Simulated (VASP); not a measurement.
# TiSi3Ni3Sn in VASP: further runs

Runs on TiSi3Ni3Sn. Level: PBE. Tasks: single point, molecular dynamics.

Everything below comes from runs of VASP 6.6.1. Logs are shortened: lines on timing, memory, paths and dates and some standing lists are left out, and cuts for length are marked.

### 1 The cell of the first run

The cell holds a disordered packing, 16 atoms: a = 6.248 Å, b = 6.323 Å, c = 6.435 Å, α = 90.67°, β = 89.37°, γ = 91.20°.

### 2 Single point, PBE

Contents of INCAR:

```
PREC     = Accurate       # precision mode
ENCUT    = 520            # plane-wave cutoff, eV
EDIFF    = 1E-7           # SCF threshold, eV
ISMEAR   = -1             # smearing method
SIGMA    = 0.143          # smearing width, eV
LREAL    = Auto         
LASPH    = True           # aspherical terms in the spheres
NELM     = 60             # most SCF steps
ALGO     = Normal         # electronic algorithm
ISIF     = 2              # what is computed and relaxed
LWAVE    = False          # write WAVECAR
LCHARG   = True           # write CHGCAR
GGA      = PE             # functional
LELF     = True           # ELF
LVHAR    = True         
NBANDS   = 82             # bands
```

Contents of KPOINTS:

```
regular mesh
0
Gamma
  4 4 4
```

Contents of POSCAR:

```
TiSi3Ni3Sn
1.0
    6.2479670000     -0.0655450000      0.0346490000
   -0.0655450000      6.3227860000     -0.0372930000
    0.0346490000     -0.0372930000      6.4352010000
Si Ni Sn Ti
6 6 2 2
Direct
    0.5744908731      0.8701925227      0.3812612144
    0.3350542718      0.7915103181      0.6933410194
    0.8214076984      0.3174659757      0.9250876803
    0.9840139673      0.1799564800      0.6006327606
    0.2681418383      0.1545244353      0.3365731785
    0.1440127904      0.8448388072      0.0543756418
    0.9908308285      0.5820813036      0.7920355694
    0.5439291243      0.1760259946      0.1207122768
    0.4068628628      0.4965549079      0.4096244390
    0.8875125547      0.1042569393      0.2255550061
    0.0954357961      0.8370005649      0.4238294828
    0.1972223863      0.1620198611      0.8760518324
    0.8388358123      0.5273964991      0.3731859912
    0.3848364669      0.5108347953      0.9505994372
    0.7215678755      0.8061602003      0.9747438395
    0.5537139135      0.1546527563      0.6435469050
```

Potentials or basis: VASP PAW PBE potentials, release 64 (Si, Ni, Sn_d, Ti_sv).

Started as:

```sh
> cat potpaw_PBE.64/Si/POTCAR potpaw_PBE.64/Ni/POTCAR potpaw_PBE.64/Sn_d/POTCAR potpaw_PBE.64/Ti_sv/POTCAR > POTCAR
> mpirun -np 1 vasp_std > vasp.out
```

OUTCAR:

```text
PREC = Accurate
   ENCUT = 520
   EDIFF = 1E-7
   ISMEAR = -1
   LREAL = Auto
   LASPH = True
   NELM = 60
   ISIF = 2
   GGA = PE

 ion  position               nearest neighbor table
   1  0.574  0.870  0.381-  16 2.46   2 2.54   9 2.57   8 2.59  10 2.63   5 2.67  13 2.75  15 2.79
                            11 3.01
   2  0.335  0.792  0.693-  11 2.33  14 2.47   1 2.54   7 2.58   6 2.62   9 2.64  16 2.67  12 2.76
                            15 3.03
   3  0.821  0.317  0.925-   7 2.14   8 2.30  10 2.41   4 2.47  12 2.58  16 2.66  14 3.01  13 3.16
[... 13 lines left out ...]
  10  0.888  0.104  0.226-   8 2.31   3 2.41   5 2.50  11 2.52   4 2.53   6 2.55   1 2.63  15 2.67
                            13 2.85  12 2.97
  11  0.095  0.837  0.424-   2 2.33   5 2.33   6 2.39  10 2.52  13 2.52   4 2.54   9 2.93   7 2.94
                             1 3.01
  12  0.197  0.162  0.876-   4 2.23   6 2.34  14 2.52   3 2.58  16 2.67   8 2.69   2 2.76  10 2.97
                             5 3.00   7 3.03
  13  0.839  0.527  0.373-  11 2.52   9 2.71   1 2.75   4 2.82  10 2.85   7 2.88   3 3.16  15 3.23
                             8 3.28   6 3.42
  14  0.385  0.511  0.951-   2 2.47  12 2.52   8 2.61   6 2.69   7 2.72  15 2.79   9 2.96   3 3.01
                            16 3.17   5 3.44
  15  0.722  0.806  0.975-   7 2.50  10 2.67   6 2.70   8 2.76  14 2.79   1 2.79   2 3.03  13 3.23

  16  0.554  0.155  0.644-   1 2.46   3 2.66   2 2.67  12 2.67   5 2.68   4 2.70   9 2.82  14 3.17

  LATTYP: Found a triclinic cell.
 ALAT       =     6.3232356999
 B/A-ratio  =     1.3911120787
 C/A-ratio  =     1.0177388036
 COS(alpha) =     0.0006386248
 COS(beta)  =     0.0117479610
 COS(gamma) =     0.7040125297

  Lattice vectors:

 A1 = (  -0.0655450000,   6.3227860000,  -0.0372930000)
 A2 = (   6.1824220000,   6.2572410000,  -0.0026440000)
 A3 = (  -0.0346490000,   0.0372930000,  -6.4352010000)

Analysis of symmetry for initial positions (statically):
=====================================================================
 Subroutine PRICEL returns:
 Original cell was already a primitive cell.

 Routine SETGRP: Setting up the symmetry group for a
 triclinic supercell.

 Subroutine GETGRP returns: Found  1 space group operations
 (whereof  1 operations were pure point group operations)
 out of a pool of  2 trial point group operations.

The static configuration has the point symmetry C_1 .

Analysis of symmetry for dynamics (positions and initial velocities):
=====================================================================
 Subroutine PRICEL returns:
[... 143 lines left out ...]
   ISIF   =      2    stress and relaxation
   ISYM   =      2    0-nonsym 1-usesym 2-fastsym
   POTIM  = 0.5000    time-step for ionic-motion
   TEBEG  =    0.0;   TEEND  =   0.0 temperature during run
   PSTRESS=    0.0 pullay stress
   NELECT =     136.0000    total number of electrons
   NUPDOWN=      -1.0000    fix difference up-down
   EMIN   =  10.00;   EMAX   =-10.00  energy-range for DOS
   EFERMI =   0.00;   METHOD = LEGACY
   ISMEAR =    -1;   SIGMA  =   0.14  broadening in eV -4-tet -1-fermi 0-gaus
   EFERMI_NEDOS =   21; number of points for ismear=-14 and -15
   IALGO  =     38    algorithm
   IMIX   =      4    mixing-type and parameters
     AMIX     =   0.40;   BMIX     =  1.00
     AMIX_MAG =   1.60;   BMIX_MAG =  1.00
  volume/ion in A,a.u.               =      15.89       107.20
  Fermi-wavevector in a.u.,A,eV,Ry     =   1.329055  2.511550 24.033156  1.766387
  Thomas-Fermi vector in A             =   2.458246
   LORBIT       =      0    0 simple, 1 ext, 2 COOP (PROOUT), +10 PAW based schemes
   GGA     = PE    functional components
   LHFCALC =     F    Hartree Fock is set to
   AEXX    =    0.0000 exact exchange contribution
   IVDW    =     0    specifies the selected vdW correction
   LEPSILON=     F    determine dielectric tensor
   LRPA    =     F    only Hartree local field effects (RPA)
 non-spin polarized calculation
  energy-cutoff  :      520.00
  volume of cell :      254.18
 maximum number of plane-waves:      6870
 NGX is ok and might be reduce to    48
   NGX = 23   NGY = 23   NGZ = 23

 number of electron     136.0000009 magnetization

 Free energy of the ion-electron system (eV)
  ---------------------------------------------------
  ext. energy  EPLUGINS =         0.00000000
  ---------------------------------------------------
  free energy    TOTEN  =       -89.36262827 eV

  energy without entropy =      -88.64753764  energy(sigma->0) =      -89.00508296

 E-fermi :   8.4994     XC(G=0): -11.2670

 val. band max:        8.4896722229   @ k =  -0.0000   0.0000   0.5000
 cond. band min:       8.5046722393   @ k =  -0.2500   0.2500   0.0000
 fundamental gap:      0.0150000164
 Fermi energy:         8.4993859309

 k-point     1 :       0.0000    0.0000    0.0000
  band No.  band energies     occupation
      1     -48.9311      2.00000
      2     -48.5034      2.00000
      3     -25.2225      2.00000
      4     -25.1760      2.00000
      5     -25.1680      2.00000
      6     -24.8248      2.00000
[... 1981 lines left out ...]
     79      10.3399      0.00001
     80      10.6105      0.00000

 [... further k-points ...]

 [bands above 80 left out]

------------------------ aborting loop because EDIFF is reached ----------------------------------------

  FORCE on cell =-STRESS in cart. coord.  units (eV):
  Direction    XX          YY          ZZ          XY          YZ          ZX
  --------------------------------------------------------------------------------------
  -------------------------------------------------------------------------------------
  Total       -1.8891589     -5.8852559     -8.6600227     -0.5949637     -2.4559310      0.1946481
  in kB      -11.9081556    -37.0972198    -54.5877311     -3.7503041    -15.4807564      1.2269479
  external PRESSURE =     -34.5310355 kB  Pullay stress =       0.0000000 kB

 VOLUME and BASIS-vectors are now :
 -----------------------------------------------------------------------------
  energy-cutoff  :      520.00
  volume of cell :      254.18
      direct lattice vectors                 reciprocal lattice vectors
     6.247967000 -0.065545000  0.034649000     0.160074144  0.001654378 -0.000852299
    -0.065545000  6.322786000 -0.037293000     0.001654378  0.158180633  0.000907774
     0.034649000 -0.037293000  6.435201000    -0.000852299  0.000907774  0.155405151

 POSITION                                       TOTAL-FORCE (eV/Angst)
 -----------------------------------------------------------------------------------
      3.54557      5.45017      2.44095        -0.211871      0.024362     -1.050201
      2.06555      4.95673      4.44388         0.067270      1.263639     -1.205821
      5.14337      1.91893      5.96975         0.104462     -1.013889      0.934082
      6.15710      1.05093      3.89258        -0.493759     -0.661094     -0.184343
      1.67687      0.94690      2.16944        -0.637383      0.281842     -0.420047
      0.84630      5.33027      0.32340        -0.866520      0.541556      0.664375
[... 8 lines left out ...]
      4.48927      5.01353      6.26761        -0.084534      0.586164     -0.207972
      3.47175      0.91754      4.15477        -0.136310      0.989188      0.045622
 -----------------------------------------------------------------------------------
    total drift:                                0.000696      0.017868     -0.001972

  FREE ENERGIE OF THE ION-ELECTRON SYSTEM (eV)
  ---------------------------------------------------
  free  energy   TOTEN  =       -89.3626282693 eV

  energy  without entropy=      -88.6475376414  energy(sigma->0) =      -89.00508296
```

stdout:

```text
POSCAR found type information on POSCAR SiNiSnTi
 POSCAR found :  4 types and      16 ions
 scaLAPACK will be used
 LDA part: xc-table for (Slater+PW92), standard interpolation
 POSCAR, INCAR and KPOINTS ok, starting setup
 FFT: planning ... GRIDC
 FFT: planning ... GRID_SOFT
 FFT: planning ... GRID
 WAVECAR not read
 entering main loop
```

Run time: 15 min. Hardware: 1 thread of Intel Xeon 6975P-C (Granite Rapids), shared host; peak memory 0.6 GiB.

Results:

| Quantity | Value |
| --- | --- |
| Free energy | -89.3626 eV |
| Pressure | -3.5 GPa |
| Largest force | 2.039 eV/Å |
| Band gap on the k mesh | zero (bands 68 and 69 overlap by 0.47 eV) |

Forces on the atoms (eV/Å):
```
Si  -0.212  0.024 -1.050
Si   0.067  1.264 -1.206
Si   0.104 -1.014  0.934
Si  -0.494 -0.661 -0.184
Si  -0.637  0.282 -0.420
Si  -0.867  0.542  0.664
Ni   1.077  0.975 -0.789
Ni  -0.662 -0.228 -0.522
Ni   0.137  0.589 -0.069
Ni   1.224 -0.096  0.617
Ni   0.478 -0.183  0.266
Ni  -0.077 -0.597  0.694
Sn  -0.356 -0.872  0.042
Sn   0.437 -1.601  1.184
Ti  -0.085  0.586 -0.208
Ti  -0.136  0.989  0.046
```

Caveat: the atoms stand as in a frame of molecular dynamics; spin-orbit coupling is left out, which moves the levels of the heavy elements. Spin polarisation is off, so any magnetic state and its effect on volume and gap are missing.

### 3 Molecular dynamics, PBE

Contents of INCAR:

```
SYSTEM = TiSi3Ni3Sn
PREC = Accurate ; ENCUT = 520
EDIFF = 1E-5 ; ISMEAR = -1
SIGMA = 0.05 ; LREAL = Auto
LASPH = .TRUE. ; NELM = 80
ALGO = Normal ; ISIF = 2
LWAVE = .FALSE. ; LCHARG = .FALSE.
GGA = PE ; ISYM = 0
IBRION = 0 ; NSW = 40
POTIM = 3.0 ; TEBEG = 300.0
TEEND = 300.0 ; NELMIN = 4
RANDOM_SEED = 28795 0 0 ; MDALGO = 3
LANGEVIN_GAMMA = 30 30 30 30
```

Contents of KPOINTS:

```
Automatic mesh
0
Gamma
  1 1 1
  0.25 0.25 0.25
```

Contents of POSCAR:

```
TiSi3Ni3Sn
1.0
    6.2479670000     -0.0655450000      0.0346490000
   -0.0655450000      6.3227860000     -0.0372930000
    0.0346490000     -0.0372930000      6.4352010000
Si Ni Sn Ti
6 6 2 2
Direct
    0.5413086386      0.8950157214      0.3687346102
    0.2996347283      0.7620456661      0.7286904344
    0.7644165820      0.2649342571      0.8913806394
    0.9222130534      0.1340885864      0.5501413658
    0.2476303317      0.2107886386      0.2886844937
    0.0843571412      0.8103918860      0.0961641432
    0.9905527052      0.5719219129      0.7765847988
    0.4539282490      0.0520263114      0.0285019996
    0.3287434931      0.5928389227      0.3930656571
    0.8867332327      0.1057305121      0.1972057235
    0.0371254651      0.8226655632      0.4908752298
    0.1232069841      0.1050345341      0.8327828547
    0.7877590071      0.5343786303      0.3506570736
    0.3682795022      0.4683466193      0.9746306033
    0.7209580125      0.8217758113      0.8095193109
    0.4760813446      0.2036341632      0.6082538264
```

Potentials or basis: VASP PAW PBE potentials, release 64 (Si, Ni, Sn_d, Ti_sv).

Started as:

```sh
> cat potpaw_PBE.64/Si/POTCAR potpaw_PBE.64/Ni/POTCAR potpaw_PBE.64/Sn_d/POTCAR potpaw_PBE.64/Ti_sv/POTCAR > POTCAR
> mpirun -np 1 vasp_std > vasp.out
```

OUTCAR:

```text
SYSTEM = TiSi3Ni3Sn
   PREC = Accurate
   ENCUT = 520
   EDIFF = 1E-5
   ISMEAR = -1
   LREAL = Auto
   LASPH = .TRUE.
   NELM = 80
   ISIF = 2
   GGA = PE
   ISYM = 0
   IBRION = 0
   NSW = 40
   POTIM = 3.0
   TEBEG = 300.0
   NELMIN = 4

 ion  position               nearest neighbor table
   1  0.541  0.895  0.369-   9 2.31   8 2.49  16 2.51  10 2.74  13 2.78   5 2.80   2 2.88   4 3.03

   2  0.300  0.762  0.729-   7 2.27  11 2.30   9 2.41  14 2.50  12 2.53  15 2.71   6 2.72   8 2.81
                             1 2.88
   3  0.764  0.265  0.891-  10 2.36   7 2.49   8 2.50  12 2.50   4 2.53  16 2.60  15 2.85  14 2.86
                            13 3.40
   4  0.922  0.134  0.550-  11 2.14  12 2.23  10 2.29   3 2.53   5 2.67  16 2.85  15 2.86  13 2.99
                             1 3.03
   5  0.248  0.211  0.289-   8 2.33  10 2.41  16 2.52   9 2.54   4 2.67  14 2.70   1 2.80   6 2.97
                            11 3.06  12 3.11
   6  0.084  0.810  0.096-  10 2.34  12 2.54  11 2.55   7 2.60   2 2.72   8 2.78   9 2.84  14 2.92
                            15 2.94   5 2.97  13 3.00
   7  0.991  0.572  0.777-   2 2.27  15 2.34  11 2.45   3 2.49   6 2.60  14 2.79  13 3.04
   8  0.454  0.052  0.029-   5 2.33  12 2.46   1 2.49   3 2.50  15 2.63  14 2.72   6 2.78   2 2.81
                            16 2.88  10 2.94
   9  0.329  0.593  0.393-   1 2.31   2 2.41  11 2.43   5 2.54  14 2.81   6 2.84  13 2.91  13 3.41

[... 347 lines left out ...]

------------------------ aborting loop because EDIFF is reached ----------------------------------------
[... 115 lines left out ...]
--------------------------------------- Ionic step       40  -------------------------------------------

 number of electron     136.0000009 magnetization

 Free energy of the ion-electron system (eV)
  ---------------------------------------------------
  ext. energy  EPLUGINS =         0.00000000
  ---------------------------------------------------
  free energy    TOTEN  =       -92.72746062 eV

  energy without entropy =      -92.70295017  energy(sigma->0) =      -92.71520540

 E-fermi :   8.3776     XC(G=0): -11.2848

 val. band max:        8.1947062385   @ k =   0.2500   0.2500   0.2500
 cond. band min:       8.5593512233   @ k =   0.2500   0.2500   0.2500
 fundamental gap:      0.3646449848
 Fermi energy:         8.3776456167

 k-point     1 :       0.2500    0.2500    0.2500
  band No.  band energies     occupation
      1     -49.1271      2.00000
      2     -48.9592      2.00000
      3     -25.4349      2.00000
      4     -25.3844      2.00000
      5     -25.3092      2.00000
      6     -25.2991      2.00000
[... 72 lines left out ...]
     79      10.4310      0.00000
     80      10.6207      0.00000
 [bands above 80 left out]

------------------------ aborting loop because EDIFF is reached ----------------------------------------

  FORCE on cell =-STRESS in cart. coord.  units (eV):
  Direction    XX          YY          ZZ          XY          YZ          ZX
  --------------------------------------------------------------------------------------
  -------------------------------------------------------------------------------------
  Total      -11.0978270    -12.3356637    -12.0339693     -7.2963225     -6.4584721     -5.8115570
  in kB      -69.9542278    -77.7568281    -75.8551226    -45.9917609    -40.7104409    -36.6326650
  external PRESSURE =     -74.5220595 kB  Pullay stress =       0.0000000 kB
[... 37 lines left out ...]
  ENERGY OF THE ELECTRON-ION-THERMOSTAT SYSTEM (eV)
  ---------------------------------------------------
% ion-electron   TOTEN  =       -92.727461  see above
  kinetic energy EKIN   =         0.754199
  kin. lattice  EKIN_LAT=         0.000000  (temperature  364.67 K)
  nose potential ES     =         0.000000
  nose kinetic   EPS    =         0.000000
  ---------------------------------------------------
  total energy   ETOTAL =       -91.973262 eV
```

Run time: 36 min. Hardware: 1 thread of Oxide Virtual Turin-like, shared host; peak memory 0.34 GiB.

Caveat: the k points lie up to 1.01 Å⁻¹ apart, too coarse for converged energies, forces and pressures; spin-orbit coupling is left out, which moves the levels of the heavy elements. Spin polarisation is off, so any magnetic state and its effect on volume and gap are missing.

(Part 1 of 2 ends here.)
